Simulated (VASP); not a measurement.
# 1 units of SrTiO3 (001), TiO2 faces on Al(100): relaxation and electronic structure

Wanted: how 1 units of SrTiO3 (001), TiO2 faces on Al(100) relaxes, and what it costs to take an electron out.

Calculated with VASP 6.6.1; PBE with D3(BJ), no spin polarisation; plane waves and PAW (Al, Ti, O, Sr_sv).

Most raw output is cut from this account.

### 1. Starting point

The cell holds 16 atoms: 8 Al, 2 Ti, 5 O and 1 Sr. Cell: a = 3.905 Å, b = 3.905 Å, c = 30.160 Å, α = 90.0°, β = 90.0°, γ = 90.0°. Vacuum lies along c.

Coordinates:

```
Al Ti O Sr
1.0
     3.90500    0.00000    0.00000
     0.00000    3.90500    0.00000
     0.00000    0.00000   30.15980
Al Ti O Sr
8 2 5 1
Direct
  0.00000 0.50000 0.29841
  0.50000 0.00000 0.29841
  0.00000 0.00000 0.36754
  0.50000 0.50000 0.36754
  0.00000 0.50000 0.43667
  0.50000 0.00000 0.43667
  0.00000 0.00000 0.50580
  0.50000 0.50000 0.50580
  0.50000 0.00000 0.57211
  0.50000 0.00000 0.70159
  0.00000 0.00000 0.57211
  0.50000 0.50000 0.57211
  0.50000 0.00000 0.63685
  0.00000 0.00000 0.70159
  0.50000 0.50000 0.70159
  0.00000 0.50000 0.63685
```

### 2. Surface relaxation

All atoms relax at the fixed cell.

File INCAR:

```
SYSTEM = SrTi2Al8O5
PREC = Normal
ENCUT = 400
EDIFF = 1E-05
NELM = 120
ISMEAR = -1
SIGMA = 0.1
LREAL = Auto
ALGO = Fast
GGA = PE
IVDW = 12
NBANDS = 52
LORBIT = 11
LWAVE = .FALSE.
LCHARG = .FALSE.
KPAR = 4
IBRION = 2
NSW = 40
ISIF = 2
EDIFFG = -0.03
POTIM = 0.4
MAXMIX = 40
IDIPOL = 3
LDIPOL = .TRUE.
DIPOL = 0.5 0.5 0.519
```

File POSCAR:

```
SrTi2Al8O5
1.0
    3.9050000000      0.0000000000      0.0000000000
    0.0000000000      3.9050000000      0.0000000000
    0.0000000000      0.0000000000     30.1598006161
Al Ti O Sr
8 2 5 1
Direct
    0.0000000000      0.5000000000      0.2984104608
    0.5000000000      0.0000000000      0.2984104608
    0.0000000000      0.0000000000      0.3675400139
    0.5000000000      0.5000000000      0.3675400139
    0.0000000000      0.5000000000      0.4366695671
    0.5000000000      0.0000000000      0.4366695671
    0.0000000000      0.0000000000      0.5057991202
    0.5000000000      0.5000000000      0.5057991202
    0.5000000000      0.0000000000      0.5721125559
    0.5000000000      0.0000000000      0.7015895392
    0.0000000000      0.0000000000      0.5721125559
    0.5000000000      0.5000000000      0.5721125559
    0.5000000000      0.0000000000      0.6368510475
    0.0000000000      0.0000000000      0.7015895392
    0.5000000000      0.5000000000      0.7015895392
    0.0000000000      0.5000000000      0.6368510475
```

File KPOINTS:

```
Automatic mesh
0
Gamma
10 10 1
0 0 0
```

Potentials, in the order of the species: Al, Ti, O and Sr_sv (PBE family, release 64).

Run with:

```sh
> mpirun -np 4 vasp_std
```

Wall time 11 min (4 MPI ranks of AMD EPYC 7R43, shared host); peak memory 1.6 GiB; 43 min of CPU time.

This run has no spin polarisation, although Ti can carry a moment. LASPH is off, so gradient terms of the non-spherical density inside the spheres are left out; for open d or f shells this can shift gaps and moments. The data set Ti keeps the semicore shell frozen, which is cheaper and a little less accurate. The run keeps the 8 symmetry operations of its start, so it cannot find a distortion of lower symmetry.

Relaxation path:

```
step  energy less that of the first step (eV)  largest force (eV/Å)
   1                                   0.0000                1.4984
   2                                  -0.1183                0.9137
   3                                  -0.1197                0.8927
   4                                  -0.1664                0.5873
   5                                  -0.1852                0.6378
   6                                  -0.2052                0.1725
   7                                  -0.2053                0.1689
   8                                  -0.2086                0.0580
   9                                  -0.2091                0.0998
  10                                  -0.2092                0.0859
  11                                  -0.2106                0.0485
  12                                  -0.2110                0.1053
  13                                  -0.2113                0.0772
  14                                  -0.2114                0.0388
  15                                  -0.2114                0.0372
  16                                  -0.2115                0.0222
```

The atoms that moved most (Å):

```
atom     dx     dy      dz  length
Sr16  0.000  0.000   0.187   0.187
 O12  0.000  0.000  -0.089   0.089
 O11  0.000  0.000  -0.089   0.089
 Al5  0.000  0.000   0.067   0.067
Ti10  0.000  0.000  -0.054   0.054
 Al6  0.000  0.000  -0.045   0.045
 Al8  0.000  0.000  -0.014   0.014
 Al7  0.000  0.000  -0.014   0.014
```

The relaxed structure:

```xyz
16
Lattice="3.9050 0.0000 0.0000 0.0000 3.9050 0.0000 0.0000 0.0000 30.1598" Properties=species:S:1:pos:R:3
Al    0.0000    1.9525    9.0068
Al    1.9525    0.0000    9.0028
Al    0.0000    0.0000   11.0938
Al    1.9525    1.9525   11.0938
Al    0.0000    1.9525   13.2368
Al    1.9525    0.0000   13.1245
Al    0.0000    0.0000   15.2412
Al    1.9525    1.9525   15.2412
Ti    1.9525    0.0000   17.2561
Ti    1.9525    0.0000   21.1060
O     0.0000    0.0000   17.1661
O     1.9525    1.9525   17.1661
O     1.9525    0.0000   19.2138
O     0.0000    0.0000   21.1671
O     1.9525    1.9525   21.1671
Sr    0.0000    1.9525   19.3942
```

This step gave:

```
electronic cycles       : 189
electrons               : 72
free energy (TOTEN)     : -97.8261 eV
energy at zero smearing : -97.7462 eV
Fermi energy            : 1.014 eV
metallic                : yes
dipole moment           : 0, 0, -0.03331 e·Å
```

The run ended after 16 ionic steps, 0.212 eV below its first step, once the forces on the free atoms met EDIFFG = -0.03.

VASP counts the dipole in electrons times Å, so a positive number points the physical dipole along −c.

### 3. Vacuum level and density of states

A static run writes the electrostatic potential without exchange and correlation (LVHAR), which is flat in the vacuum and gives the level to count from. The dipole correction cancels the field that unlike faces would set up across the vacuum.

File INCAR:

```
SYSTEM = SrTi2Al8O5
PREC = Normal
ENCUT = 400
EDIFF = 1E-06
NELM = 120
ISMEAR = -1
SIGMA = 0.1
LREAL = Auto
ALGO = Fast
GGA = PE
IVDW = 12
NBANDS = 72
LORBIT = 11
LWAVE = .FALSE.
LCHARG = .TRUE.
IDIPOL = 3
LDIPOL = .TRUE.
DIPOL = 0.5 0.5 0.519
LVHAR = .TRUE.
LVACPOTAV = .TRUE.
LELF = .TRUE.
NEDOS = 1500
```

File POSCAR:

```
SrTi2Al8O5
1.0
    3.9050000000      0.0000000000      0.0000000000
    0.0000000000      3.9050000000      0.0000000000
    0.0000000000      0.0000000000     30.1598006161
Al Ti O Sr
8 2 5 1
Direct
    0.0000000000      0.5000000000      0.2986363198
    0.5000000000      0.0000000000      0.2985039020
    0.0000000000      0.0000000000      0.3678352357
    0.5000000000      0.5000000000      0.3678352357
    0.0000000000      0.5000000000      0.4388892988
    0.5000000000      0.0000000000      0.4351664117
    0.0000000000      0.0000000000      0.5053467476
    0.5000000000      0.5000000000      0.5053467476
    0.5000000000      0.0000000000      0.5721567622
    0.5000000000      0.0000000000      0.6998067011
    0.0000000000      0.0000000000      0.5691729998
    0.5000000000      0.5000000000      0.5691729998
    0.5000000000      0.0000000000      0.6370670212
    0.0000000000      0.0000000000      0.7018317874
    0.5000000000      0.5000000000      0.7018317874
    0.0000000000      0.5000000000      0.6430467464
```

KPOINTS is that of step 2.

Run with:

```sh
> mpirun -np 4 vasp_std
```

Run time: 3.3 min. Hardware: 4 MPI ranks; peak memory 0.75 GiB; 13 min of CPU time.

This step gave:

```yaml
electronic_cycles: 33
dos_at_the_fermi_level: 4.794 states/eV/cell
dipole_moment: 0, 0, -0.03401 e·Å
vacuum_levels: 4.947, 5.351 eV
work_functions_of_the_upper_and_lower_face: 3.933, 4.337 eV
```

The density of states has structure finer than the step of the table below, so its rows give means over 1 eV, whole bins alone (the curve runs from -12.0 to 7.88 eV). Peaks (eV: height): total -5.8: 10.8, -2.9: 11.0, 2.0: 10.9, 6.7: 12.7; Al s -7.5: 0.514, -6.0: 0.447, 3.0: 0.428, 4.2: 0.435; Al p 4.2: 0.842, 5.1: 0.828, 6.1: 0.889, 7.1: 0.853; Ti s -6.9: 0.296, -5.9: 0.566, 4.1: 0.0729; Ti p -5.6: 0.705, 2.5: 0.240.

Means over bins of 0.098 eV. Density of states against energy, zero at the Fermi level; means over each step; 7 of 9 lines; values in states/eV/cell:

```csv
energy (eV),total,Al s,Al p,Ti s,Ti p,Ti d,O s
-11,0.286,0.0756,0.00315,2.3e-5,3.9e-4,5.1e-4,5.9e-4
-10,0.803,0.200,0.0198,2.2e-4,0.00190,0.00262,0.00235
-9,1.39,0.318,0.0543,0.00130,0.00576,0.00989,0.00615
-8,1.94,0.365,0.0968,0.0152,0.0152,0.0493,0.0120
-7,4.65,0.417,0.171,0.210,0.0700,0.541,0.0192
-6,8.62,0.369,0.243,0.360,0.452,1.46,0.0175
-5,9.53,0.341,0.286,0.126,0.464,1.21,0.0247
-4,6.69,0.256,0.315,0.0387,0.301,0.518,0.0176
-3,9.26,0.356,0.409,0.0264,0.205,0.312,0.0186
-2,4.54,0.291,0.396,0.00340,0.0511,0.101,0.00686
-1,4.02,0.332,0.503,0.0102,0.0417,0.231,0.00825
0,4.89,0.260,0.482,0.0111,0.0382,1.37,0.00808
1,8.67,0.311,0.508,0.0210,0.0561,4.00,0.0191
2,10.2,0.323,0.528,0.0479,0.125,4.97,0.0440
3,6.50,0.353,0.580,0.0292,0.172,1.70,0.0719
4,7.41,0.331,0.698,0.0580,0.136,1.38,0.0954
5,9.70,0.293,0.770,0.0276,0.136,1.12,0.120
6,11.5,0.255,0.780,0.0161,0.0971,0.745,0.129
7,9.79,0.210,0.702,0.0143,0.0632,0.290,0.0479
```

The planar average of the electrostatic potential oscillates, so the rows of the table below give means over windows of 2.11 Å about each position, cut where the curve ends. Its maxima inside the range that stand out by 2 % of the span (Å: eV): 10.1: -1.80, 12.2: -1.83, 14.2: -2.09, 16.4: -1.43, 18.2: -0.770, 20.4: -2.39. Its minima: 9.0: -16.3, 11.1: -16.5, 13.2: -16.4, 15.3: -16.5, 17.2: -9.35, 19.3: -8.09, 21.1: -8.72.

Zero at the Fermi level. Planar average of the electrostatic potential against height; means over each step:

| height (Å) | planar average of the electrostatic potential (eV) |
| --- | --- |
| 1.05 | 4.24 |
| 3.17 | 4.34 |
| 5.28 | 4.33 |
| 7.39 | 2.22 |
| 9.50 | -8.20 |
| 11.61 | -8.33 |
| 13.72 | -8.45 |
| 15.83 | -8.11 |
| 17.94 | -4.38 |
| 20.05 | -5.32 |
| 22.16 | 0.219 |
| 24.27 | 3.92 |
| 26.38 | 3.93 |
| 28.49 | 3.93 |

Density of states in the PAW spheres, an atom over height of the layer and energy from the Fermi level.

Values in states/eV, 22 rows by 11 columns, each cell a mean:
```
0.10 0.08 0.08 0.09 0.06 0.08 1.29 0.02 0.01 0.75 0.02
0.12 0.09 0.11 0.10 0.07 0.07 1.01 0.02 0.01 0.37 0.01
0.12 0.09 0.11 0.08 0.10 0.06 0.63 0.02 0.01 0.16 0.00
0.12 0.10 0.11 0.09 0.10 0.08 0.33 0.03 0.00 0.05 0.00
0.12 0.10 0.10 0.10 0.10 0.07 0.17 0.02 0.01 0.03 0.06
0.10 0.10 0.09 0.09 0.08 0.05 0.08 0.02 0.01 0.02 0.27
0.10 0.10 0.08 0.08 0.08 0.05 0.07 0.02 0.03 0.07 0.53
0.10 0.08 0.07 0.08 0.07 0.12 0.05 0.10 0.05 0.17 0.75
0.12 0.10 0.09 0.09 0.08 0.35 0.10 0.69 0.08 0.32 1.19
0.10 0.10 0.10 0.10 0.07 0.52 0.15 0.87 0.09 0.50 1.43
0.10 0.09 0.08 0.09 0.07 0.70 0.18 0.25 0.05 0.43 0.72
0.07 0.08 0.07 0.07 0.06 0.51 0.18 0.16 0.06 0.65 0.68
0.08 0.07 0.07 0.07 0.06 0.52 0.25 0.44 0.08 0.79 0.66
0.09 0.09 0.09 0.10 0.07 0.57 0.37 1.24 0.15 1.14 0.74
0.07 0.07 0.07 0.08 0.07 0.65 0.54 1.27 0.15 1.31 0.73
0.07 0.06 0.07 0.07 0.07 0.97 1.19 1.27 0.08 1.40 0.54
0.08 0.08 0.09 0.09 0.08 0.84 1.41 1.69 0.06 1.51 0.45
0.07 0.07 0.08 0.07 0.09 0.94 1.10 0.55 0.05 0.32 0.08
0.05 0.05 0.06 0.07 0.10 0.91 1.09 0.16 0.04 0.05 0.01
0.06 0.06 0.06 0.06 0.11 0.65 0.80 0.07 0.02 0.02 0.00
0.07 0.07 0.07 0.07 0.12 0.28 0.31 0.03 0.01 0.01 0.00
0.05 0.06 0.06 0.05 0.08 0.10 0.09 0.01 0.00 0.00 0.00
```
Columns: height of the layer (Å) from 9 to 21.2 (not evenly spaced); rows upwards: energy from the Fermi level (eV) from -7.9 to 0.5.

Valence density in the ca plane at fractional y = 0.000, with atoms of Al and Ti and O within 0.2 Å of it. It is the smooth field of the valence electrons, not physical close to the nuclei.

Values in e/Å³, 6 rows by 16 columns, each cell a mean:
```
0.2 0.2 0.2 0.2 0.2 1.7 2.3 0.1 0.1 1.6 2.3 0.1 0.0 0.0 0.0 0.0
0.2 0.2 0.2 0.2 0.2 0.3 0.4 0.4 0.5 0.3 0.4 0.0 0.0 0.0 0.0 0.0
0.2 0.1 0.1 0.2 0.2 0.5 0.7 2.0 3.6 0.5 0.6 0.0 0.0 0.0 0.0 0.0
0.2 0.2 0.1 0.2 0.2 0.4 0.6 1.4 2.5 0.4 0.5 0.0 0.0 0.0 0.0 0.0
0.2 0.2 0.2 0.2 0.2 0.5 0.6 0.2 0.2 0.5 0.6 0.0 0.0 0.0 0.0 0.0
0.1 0.2 0.1 0.2 0.1 2.3 3.3 0.1 0.1 2.2 3.3 0.1 0.0 0.0 0.0 0.0
```
Columns run along c (16.0 Å, from fractional 0.37 to 0.91 of the cell), rows up along a (3.9 Å). Atoms in or near the plane, at fractional coordinates: Al at (0.44, 0.50), Al at (0.51, 0.00), Ti at (0.57, 0.50), Ti at (0.70, 0.50), O at (0.57, 0.00), O at (0.64, 0.50), O at (0.70, 0.00).

ELF in the ca plane at fractional y = 0.000, with atoms of Al and Ti and O within 0.2 Å of it. It is the smooth field of the valence electrons, not physical close to the nuclei.

Ten even steps from '0' (0.00) to '9' (0.82), each cell a mean:
```
14653335541015897995000038989985200000000000
46765556665444589962122115899864220000000000
66776666656775224311478621244321000000000000
45653235544664100003899971000000000000000000
34530013423454100004975982000000000000000000
34541024433564100004998982000000000000000000
56665456555775211102799941011100000000000000
67766666666664357741255312577642110000000000
25654445652224799983000027999974340000000000
03553234530015985895100048957986300000000000
```
Columns run along c (16.0 Å, from fractional 0.37 to 0.91 of the cell), rows up along a (3.9 Å). Atoms in or near the plane, at fractional coordinates: Al at (0.44, 0.50), Al at (0.51, 0.00), Ti at (0.57, 0.50), Ti at (0.70, 0.50), O at (0.57, 0.00), O at (0.64, 0.50), O at (0.70, 0.00).

Electrostatic potential energy in the ca plane at fractional y = 0.000, with atoms of Al and Ti and O within 0.2 Å of it. With pseudopotentials it is smooth inside the atoms' cores, unlike the true potential.

Values in eV, 6 rows by 16 columns, each cell a mean:
```
-31   1   1 -22 -37 -15 -20   3   3 -12 -18   5   5   5   5   5
 -3  -8  -9  -2  -4  -5  -6   0   0  -4  -5   2   5   5   5   5
  1 -35 -40   1   2  -9 -12 -19 -31 -11 -12  -1   4   5   5   5
  1 -28 -32   1   1  -8 -11 -13 -22 -10 -10   0   4   5   5   5
 -8  -3  -3  -6 -11  -4  -5   2   2  -3  -4   3   5   5   5   5
-38   1   2 -29 -46 -22 -27   3   3 -18 -26   5   5   5   5   5
```
Columns run along c (16.0 Å, from fractional 0.37 to 0.91 of the cell; values clipped at the 3rd and 97th percentile), rows up along a (3.9 Å). Atoms in or near the plane, at fractional coordinates: Al at (0.44, 0.50), Al at (0.51, 0.00), Ti at (0.57, 0.50), Ti at (0.70, 0.50), O at (0.57, 0.00), O at (0.64, 0.50), O at (0.70, 0.00).

The map of layer states is cut here 0.5 eV above the Fermi level, so it leaves out the states above that.

The vacuum level lies 3.93 eV above the Fermi level at the upper face; the two faces differ by 0.40 eV, the step that the slab's dipole of -0.034 e·Å makes.

VASP counts the dipole in electrons times Å, so a positive number points the physical dipole along −c.

The program found no field-free point at its default tolerance, and its printed vacuum level lies off the flat part of the planar average, by -0.01 eV at the upper face; the levels here are read from the flat part.

On this mesh the fine structure of the density of states is sampling noise, and high empty states may be cut by the number of bands.

### 4. The slab in a field, field -0.1

A field across the slab, with the atoms held, gives the electronic response: the dipole changes linearly with the field, and the energy has a linear term from the slab's own dipole and a quadratic one from its polarisability.

File INCAR:

```
SYSTEM = SrTi2Al8O5
PREC = Normal
ENCUT = 400
EDIFF = 1E-06
NELM = 120
ISMEAR = -1
SIGMA = 0.1
LREAL = Auto
ALGO = Fast
GGA = PE
IVDW = 12
NBANDS = 52
LORBIT = 11
LWAVE = .FALSE.
LCHARG = .FALSE.
KPAR = 4
IDIPOL = 3
LDIPOL = .TRUE.
DIPOL = 0.5 0.5 0.519
EFIELD = -0.1
LVHAR = .TRUE.
```

POSCAR is that of step 3.

KPOINTS is that of step 3.

Run with:

```sh
> mpirun -np 4 vasp_std
```

It took 2.7 min on 4 MPI ranks; peak memory 1.4 GiB; 11 min of CPU time.

This step gave:

```
electronic cycles       : 37
free energy (TOTEN)     : -97.8356 eV
energy at zero smearing : -97.7559 eV
Fermi energy            : 0.9599 eV
dipole moment           : 0, 0, -0.1564 e·Å
```

The planar average of the electrostatic potential oscillates, so the rows of the table below give means over windows of 2.11 Å about each position, cut where the curve ends. Its maxima inside the range that stand out by 2 % of the span (Å: eV): 6.1: 4.18, 10.1: -1.80, 12.2: -1.83, 14.2: -2.09, 16.4: -1.43, 18.2: -0.764, 20.4: -2.36. Its minima: 0.9: 3.69, 9.0: -16.3, 11.1: -16.5, 13.2: -16.4, 15.3: -16.5, 17.2: -9.35, 19.3: -8.07, 21.1: -8.70.

Zero at the Fermi level. The planar average of the electrostatic potential by height; means over each step:

```
height (Å)  planar average of the electrostatic potential (eV)
      1.05                                                3.99
      3.17                                                3.92
      5.28                                                4.12
      7.39                                                2.19
      9.50                                               -8.20
     11.61                                               -8.33
     13.72                                               -8.45
     15.83                                               -8.11
     17.94                                               -4.37
     20.05                                               -5.30
     22.16                                               0.285
     24.27                                                4.17
     26.38                                                4.39
     28.49                                                4.60
```

Energy at zero smearing: -97.75587 eV.

### 5. The slab in a field, field 0.1

INCAR: that of step 4 with these lines changed.

```diff
@@ -19,3 +19,3 @@
 DIPOL = 0.5 0.5 0.519
-EFIELD = -0.1
+EFIELD = 0.1
 LVHAR = .TRUE.
```

POSCAR is that of step 4.

KPOINTS is that of step 4.

Run with:

```sh
> mpirun -np 4 vasp_std
```

Run time: 2.4 min. Hardware: 4 MPI ranks; peak memory 1.4 GiB; 9.5 min of CPU time.

This step gave:

| Item | Value |
| --- | --- |
| electronic cycles | 34 |
| free energy (TOTEN) | -97.8288 eV |
| energy at zero smearing | -97.7488 eV |
| Fermi energy | 1.067 eV |
| dipole moment | 0, 0, 0.08863 e·Å |

The planar average of the electrostatic potential oscillates, so the rows of the table below give means over windows of 2.16 Å about each position, cut where the curve ends. Its maxima inside the range that stand out by 2 % of the span (Å: eV): 0.9: 4.98, 10.1: -1.80, 12.2: -1.83, 14.2: -2.09, 16.4: -1.43, 18.2: -0.776, 20.4: -2.40, 23.4: 3.75. Its minima: 9.0: -16.3, 11.1: -16.5, 13.2: -16.4, 15.3: -16.5, 17.2: -9.35, 19.3: -8.10, 21.1: -8.75.

Zero at the Fermi level. Table of planar average of the electrostatic potential by height; means over each step:

height (Å), planar average of the electrostatic potential (eV) and a bar from the least value:
```
     1.08        4.5 #############################
     3.24        4.7 ##############################
     5.40        4.5 #############################
     7.56        1.1 ######################
     9.72       -8.4 #
    11.88       -8.5 #
    14.04       -8.8 
    16.20       -7.5 ###
    18.36       -4.3 ##########
    20.52       -5.2 ########
    22.68        2.7 #########################
    24.84        3.6 ############################
    27.00        3.4 ###########################
    29.16        3.2 ###########################
```

Force by atom:

```
atom  x (eV/Å)  y (eV/Å)  z (eV/Å)    size
 Al1    0.0000    0.0000    0.0059  0.0059
 Al2    0.0000    0.0000    0.0027  0.0027
 Al3    0.0000    0.0000    0.0003  0.0003
 Al4    0.0000    0.0000    0.0003  0.0003
 Al5    0.0000    0.0000   -0.0051  0.0051
 Al6    0.0000    0.0000   -0.0060  0.0060
 Al7    0.0000    0.0000   -0.0073  0.0073
 Al8    0.0000    0.0000   -0.0073  0.0073
 Ti9    0.0000    0.0000   -0.0081  0.0081
Ti10    0.0000    0.0000   -0.0739  0.0739
 O11    0.0000    0.0000    0.0041  0.0041
 O12    0.0000    0.0000    0.0041  0.0041
 O13    0.0000    0.0000    0.0116  0.0116
 O14    0.0000    0.0000    0.0379  0.0379
 O15    0.0000    0.0000    0.0379  0.0379
Sr16    0.0000    0.0000    0.0030  0.0030
```

Energy at zero smearing: -97.74883 eV.

### 6. Putting the energies together

This step: slab, PBE + D3(BJ); plane waves and PAW (VASP 6.6.1).

This step runs nothing: it gathers the runs above.

Numbers from this step:

```yaml
polarisability_per_area_of_the_slab_or_monolayer: 1.157 Å
```

VASP counts both for electrons: a positive EFIELD is a field along -c, and a positive dipole, in electrons times A, points along -c. Field, by row:

| EFIELD (eV/Å) | dipole along z (e Å) | energy change (eV) |
| --- | --- | --- |
| -0.1 | -0.1564 | -0.009649 |
| 0 | -0.03401 | 0 |
| 0.1 | 0.08863 | -0.002606 |

The polarisability is the slope of the dipole against the field, as a volume for each unit of area.

### 7. Results

```
work function of the clean slab                  : 3.93 eV
polarisability per area of the slab or monolayer : 1.16 Å
```

The work function is 3.93 eV at the upper face and 4.34 eV at the lower. The atom that ends on top (O) moved outwards by 0.01 Å, counted from the mean of all atoms. The cell in the plane was kept as given and was not relaxed here.

[Lines on the potential files, build, host, timing and source positions are cut from VASP's logs without a mark.]

[Logs are printed without paths, hosts, clocks, repeated set-up lines and the standing remarks that a program may print on its own settings, such as how far it seeks lower states.]

[Hosts, paths, dates, database ids (printed as entryN), source tags and the programs' standing remarks are cut or masked in the printed files.]

[Runs that stopped without an error message from VASP are left out.]

[In band tables of VASP the shares of atoms and orbitals are scaled to a sum of 1 inside the atoms' spheres.]
